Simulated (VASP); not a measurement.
All values below come from r2SCAN meta-GGA, VASP's PBE PAW potentials (set 64) (plane waves; VASP 6.6.1).

VASP ran on this input.

### POSCAR
```
HCl
1.0
  0.0000000000   2.2648159172   2.2648159172
  2.2648159172   0.0000000000   2.2648159172
  2.2648159172   2.2648159172   0.0000000000
H Cl
1 1
Cartesian
  0.0000000000   0.0000000000   0.0000000000
  2.2648159172   2.2648159172   2.2648159172
```

INCAR:
```
SIGMA=0.1
SYSTEM=HCl
LWAVE=.False.
IBRION=2   # conjugate gradients
NSW=60
ENCUT=400   # plane-wave cut-off (eV)
LASPH=.True.   # aspherical one-centre terms
METAGGA=R2SCAN
LREAL=.False.   # projection in real space or not
LMIXTAU=.True.
ALGO=Normal
EDIFFG=-0.01   # ionic stop
LCHARG=.False.
PREC=Accurate
ISIF=3
NELM=100
ISMEAR=1   # Methfessel-Paxton
EDIFF=1E-6
```

KPOINTS:
```
Automatic mesh
0
Gamma
13 13 13
0 0 0
```

POTCAR, in this order: H Cl (PBE.64 set). Program: vasp_std.

Output of the run:

**OSZICAR**
```
       N       E                     dE             d eps       ncg     rms          rms(c)
DAV:   1     0.144823609135E+02    0.14482E+02   -0.32757E+03  1376   0.682E+02
DAV:   2    -0.988345990433E+01   -0.24366E+02   -0.23174E+02  1824   0.106E+02
DAV:   3    -0.104069265789E+02   -0.52347E+00   -0.52154E+00  1712   0.215E+01
DAV:   4    -0.104082254393E+02   -0.12989E-02   -0.12989E-02  2072   0.108E+00
DAV:   5    -0.104082272356E+02   -0.17963E-05   -0.17962E-05  1744   0.274E-02    0.509E+00
DAV:   6    -0.780934707975E+01    0.25989E+01   -0.77301E-01  1504   0.773E+00    0.285E+00
DAV:   7    -0.799297155781E+01   -0.18362E+00   -0.48088E-01  1368   0.670E+00    0.138E+00
DAV:   8    -0.800001212501E+01   -0.70406E-02   -0.24151E-01  1352   0.487E+00    0.715E-01
DAV:   9    -0.800276380727E+01   -0.27517E-02   -0.17308E-02  1408   0.156E+00    0.124E-01
DAV:  10    -0.801398861123E+01   -0.11225E-01   -0.69116E-03  1400   0.112E+00    0.614E-02
DAV:  11    -0.801388670751E+01    0.10190E-03   -0.17710E-04  1952   0.151E-01    0.364E-02
DAV:  12    -0.801387828889E+01    0.84186E-05   -0.59983E-04  1408   0.215E-01    0.414E-02
DAV:  13    -0.801388202287E+01   -0.37340E-05   -0.24717E-04  1416   0.115E-01    0.739E-03
DAV:  14    -0.801393461745E+01   -0.52595E-04   -0.10668E-05  1584   0.339E-02    0.264E-03
DAV:  15    -0.801392773478E+01    0.68827E-05   -0.14782E-06  1504   0.158E-02    0.125E-03
DAV:  16    -0.801393480870E+01   -0.70739E-05   -0.47992E-07   752   0.541E-03    0.496E-04
DAV:  17    -0.801393386579E+01    0.94292E-06   -0.11258E-07   728   0.345E-03
   1 F= -.80139339E+01 E0= -.80137986E+01  d E =-.801393E+01
       N       E                     dE             d eps       ncg     rms          rms(c)
DAV:   1    -0.801578752086E+01   -0.18527E-02   -0.31672E-02  1360   0.133E+00    0.263E-01
DAV:   2    -0.801416349684E+01    0.16240E-02   -0.61439E-03  1376   0.432E-01    0.566E-02
DAV:   3    -0.801432924947E+01   -0.16575E-03   -0.34024E-04  1392   0.187E-01    0.381E-02
DAV:   4    -0.801421996734E+01    0.10928E-03   -0.10666E-04  1360   0.951E-02    0.170E-02
DAV:   5    -0.801431637256E+01   -0.96405E-04   -0.37955E-05  1376   0.660E-02    0.744E-03
DAV:   6    -0.801425387535E+01    0.62497E-04   -0.19897E-05  1368   0.400E-02    0.524E-03
DAV:   7    -0.801428798952E+01   -0.34114E-04   -0.83866E-06  1376   0.249E-02    0.230E-03
DAV:   8    -0.801427953403E+01    0.84555E-05   -0.32588E-07   696   0.520E-03    0.830E-04
DAV:   9    -0.801427843508E+01    0.10989E-05   -0.18147E-07   696   0.350E-03    0.174E-04
DAV:  10    -0.801427667477E+01    0.17603E-05   -0.12941E-08   688   0.135E-03    0.185E-04
DAV:  11    -0.801427679586E+01   -0.12110E-06   -0.57946E-10   696   0.258E-04
   2 F= -.80142768E+01 E0= -.80141554E+01  d E =-.342930E-03
       N       E                     dE             d eps       ncg     rms          rms(c)
DAV:   1    -0.801493039481E+01   -0.65372E-03   -0.12483E-02  1344   0.833E-01    0.166E-01
DAV:   2    -0.801428616549E+01    0.64423E-03   -0.24302E-03  1368   0.272E-01    0.355E-02
DAV:   3    -0.801436118583E+01   -0.75020E-04   -0.13261E-04  1376   0.117E-01    0.240E-02
DAV:   4    -0.801430119356E+01    0.59992E-04   -0.41798E-05  1368   0.597E-02    0.107E-02
DAV:   5    -0.801436101217E+01   -0.59819E-04   -0.14595E-05  1376   0.413E-02    0.459E-03
DAV:   6    -0.801432302311E+01    0.37989E-04   -0.77546E-06  1368   0.251E-02    0.326E-03
DAV:   7    -0.801434394691E+01   -0.20924E-04   -0.32755E-06  1360   0.157E-02    0.141E-03
DAV:   8    -0.801433841806E+01    0.55288E-05   -0.13341E-07   696   0.335E-03    0.498E-04
DAV:   9    -0.801433776975E+01    0.64832E-06   -0.68359E-08   680   0.219E-03
   3 F= -.80143378E+01 E0= -.80142279E+01  d E =-.403904E-03
```

**OUTCAR**
```
------------------------ aborting loop because EDIFF is reached ----------------------------------------
  FORCE on cell =-STRESS in cart. coord.  units (eV):
  Direction    XX          YY          ZZ          XY          YZ          ZX
  --------------------------------------------------------------------------------------
  Total        0.0004226      0.0004226      0.0004226      0.0000000      0.0000000      0.0000000
  in kB        0.0294293      0.0294293      0.0294293      0.0000000      0.0000000      0.0000000
  external PRESSURE =       0.0294293 kB  Pullay stress =       0.0000000 kB
  volume of cell :       23.01
      direct lattice vectors                 reciprocal lattice vectors
     0.000000000  2.257481315  2.257481315    -0.221485776  0.221485776  0.221485776
     2.257481315  0.000000000  2.257481315     0.221485776 -0.221485776  0.221485776
     2.257481315  2.257481315  0.000000000     0.221485776  0.221485776 -0.221485776
 POSITION                                       TOTAL-FORCE (eV/Angst)
 -----------------------------------------------------------------------------------
      0.00000      0.00000      0.00000        -0.000000     -0.000000      0.000000
      2.25748      2.25748      2.25748         0.000000      0.000000     -0.000000
 -----------------------------------------------------------------------------------
    total drift:                               -0.000000     -0.000000      0.000000
  FREE ENERGIE OF THE ION-ELECTRON SYSTEM (eV)
  ---------------------------------------------------
  free  energy   TOTEN  =        -8.0143377697 eV

  energy  without entropy=       -8.0140082771  energy(sigma->0) =       -8.01422794

 reached required accuracy - stopping structural energy minimisation
```
(Selected blocks of OUTCAR.)

File CONTCAR:
```
HCl
   1.00000000000000
     0.0000000000000000    2.2574813148584050    2.2574813148584050
     2.2574813148584050    0.0000000000000000    2.2574813148584050
     2.2574813148584050    2.2574813148584050    0.0000000000000000
  H               Cl
     1     1
Direct
     0.0000000000000000    0.0000000000000000    0.0000000000000000
     0.5000000000000000    0.5000000000000000    0.5000000000000000
```

This rock-salt cell is hypothetical: each H sits midway between Cl atoms, with no HCl molecules. It derives from an HCl entry (Fm-3m) of the Crystallography Open Database, but real solid HCl is molecular, and in its cubic phase the molecules' orientations are disordered. The relaxed lattice constant is therefore not that of real HCl. This run relaxes it. Symmetry was kept, so distortions that lower it aren't found. The start is the result of an earlier pass.
